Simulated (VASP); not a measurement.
Calculation: LDA (Ceperley-Alder, Perdew-Zunger), VASP's LDA PAW potentials (set 64) (plane waves; VASP).

Input for VASP

### POSCAR
```
PbI2
1.0
  4.4564896374   0.0000000000   0.0000000000
 -2.2282448187   3.8594334605   0.0000000000
  0.0000000000   0.0000000000  13.7259817339
Pb I
2 4
Cartesian
  2.2282470469   1.2864765337   6.8637201462
 -0.0000022282   2.5729569268   0.0007292793
  2.2282470469   1.2864765337  11.8511688225
 -0.0000022282   2.5729569268   4.9881779555
  0.0000000000   0.0000000000   1.8740836322
  0.0000000000   0.0000000000   8.7370744991
```

**KPOINTS**
```
K-points
0
gamma
 7 7 2
0 0 0
```

INCAR:
```
! general
SYSTEM   =  PbI2
PREC     =  Accurate
ENCUT    =  400
LREAL    =  .FALSE.
LASPH    =  .TRUE.

! electronic loop
EDIFF    =  1E-7
NELM     =  100
ALGO     =  Normal
LMAXMIX  =  4

! smearing
ISMEAR   =  -5

! ions
ISIF     =  2

! output
LWAVE    =  .FALSE.
LCHARG   =  .TRUE.
LORBIT   =  11
NEDOS    =  601

! other
LEFG     =  .TRUE.
```

POTCAR, in this order: Pb_d I (LDA.64 set). Program: vasp_std.

What VASP printed:

File OSZICAR:
```
       N       E                     dE             d eps       ncg     rms          rms(c)
DAV:   1     0.484948336231E+03    0.48495E+03   -0.20886E+04  1056   0.127E+03
DAV:   2     0.395086014315E+02   -0.44544E+03   -0.43846E+03  1159   0.349E+02
DAV:   3    -0.180419748419E+02   -0.57551E+02   -0.57102E+02  1432   0.142E+02
DAV:   4    -0.203330426395E+02   -0.22911E+01   -0.22881E+01  1324   0.348E+01
DAV:   5    -0.203926935583E+02   -0.59651E-01   -0.59637E-01  1448   0.547E+00    0.574E+00
DAV:   6    -0.201151495989E+02    0.27754E+00   -0.46926E-01  1272   0.480E+00    0.393E+00
DAV:   7    -0.201035449976E+02    0.11605E-01   -0.32269E-01  1519   0.286E+00    0.796E-01
DAV:   8    -0.200929710322E+02    0.10574E-01   -0.62425E-02  1234   0.188E+00    0.446E-01
DAV:   9    -0.200933983935E+02   -0.42736E-03   -0.51452E-03  1372   0.360E-01    0.575E-02
DAV:  10    -0.200934028631E+02   -0.44696E-05   -0.37733E-04  1366   0.128E-01    0.333E-02
DAV:  11    -0.200934106949E+02   -0.78318E-05   -0.38160E-05  1481   0.382E-02    0.152E-02
DAV:  12    -0.200934118346E+02   -0.11397E-05   -0.33614E-06  1315   0.987E-03    0.311E-03
DAV:  13    -0.200934117894E+02    0.45182E-07   -0.44252E-07  1182   0.436E-03
   1 F= -.20093412E+02 E0= -.20093412E+02  d E =0.000000E+00
```

### OUTCAR
```
------------------------ aborting loop because EDIFF is reached ----------------------------------------
  FORCE on cell =-STRESS in cart. coord.  units (eV):
  Direction    XX          YY          ZZ          XY          YZ          ZX
  --------------------------------------------------------------------------------------
  Total        0.0293862      0.0293862     -0.1129528      0.0000000      0.0000000      0.0000000
  in kB        0.1994319      0.1994319     -0.7665627      0.0000000      0.0000000      0.0000000
  external PRESSURE =      -0.1225663 kB  Pullay stress =       0.0000000 kB
  volume of cell :      236.08
      direct lattice vectors                 reciprocal lattice vectors
     4.456489637  0.000000000  0.000000000     0.224391860  0.129552693  0.000000000
    -2.228244819  3.859433461  0.000000000     0.000000000  0.259105387  0.000000000
     0.000000000  0.000000000 13.725981734     0.000000000  0.000000000  0.072854534
  FREE ENERGIE OF THE ION-ELECTRON SYSTEM (eV)
  ---------------------------------------------------
  free  energy   TOTEN  =       -20.0934117894 eV

  energy  without entropy=      -20.0934117894  energy(sigma->0) =      -20.09341179

 total charge

# of ion       s       p       d       tot
------------------------------------------
    1        1.495   0.532   9.836  11.863
    2        1.495   0.532   9.836  11.863
    3        1.522   2.756   0.014   4.291
    4        1.522   2.756   0.014   4.291
    5        1.522   2.756   0.014   4.291
    6        1.522   2.756   0.014   4.291
--------------------------------------------------
tot          9.078  12.086  19.726  40.891
```
(Selected blocks of OUTCAR.)

File OUTCAR:
```
 val. band max:        3.2869347856   @ k =   0.0000   0.0000   0.0000

 cond. band min:       5.2136581444   @ k =   0.0000   0.0000   0.0000


 Fermi energy:         3.2969288189

 k-point     1 :       0.0000    0.0000    0.0000
  band No.  band energies     occupation
      1     -13.0015      2.00000
      2     -13.0015      2.00000
      3     -13.0015      2.00000
      4     -13.0015      2.00000
      5     -12.9747      2.00000
      6     -12.9746      2.00000
      7     -12.9678      2.00000
      8     -12.9678      2.00000
      9     -12.9678      2.00000
     10     -12.9678      2.00000
     11      -9.4228      2.00000
     12      -9.1860      2.00000
     13      -8.8841      2.00000
     14      -8.5563      2.00000
     15      -4.0288      2.00000
     16      -3.7493      2.00000
     17       0.8338      2.00000
     18       1.8004      2.00000
     19       1.8734      2.00000
     20       1.8734      2.00000
     21       2.0839      2.00000
     22       2.0839      2.00000
     23       2.1250      2.00000
     24       2.1250      2.00000
     25       2.2686      2.00000
     26       2.3706      2.00000
     27       2.3706      2.00000
     28       3.2869      2.00000
     29       5.2137      0.00000
     30       5.4945      0.00000
     31       6.2480      0.00000
     32       6.2481      0.00000
     33       6.3676      0.00000

 k-point     2 :       0.1429   -0.0000    0.0000
  band No.  band energies     occupation
      1     -13.0111      2.00000
      2     -13.0109      2.00000
      3     -12.9982      2.00000
      4     -12.9982      2.00000
      5     -12.9724      2.00000
      6     -12.9723      2.00000
      7     -12.9694      2.00000
      8     -12.9694      2.00000
      9     -12.9665      2.00000
     10     -12.9665      2.00000
     11      -9.3184      2.00000
     12      -9.0910      2.00000
     13      -8.8099      2.00000
     14      -8.5054      2.00000
     15      -4.0615      2.00000
...
```

Unless said otherwise, spin-orbit coupling is left out, though it shifts the bands of the heavy elements here.

The structure comes from a computed database's PbI2 entry (P6_3mc); how it stands against other phases isn't given here. It was relaxed first, which changed the volume by -12 %.
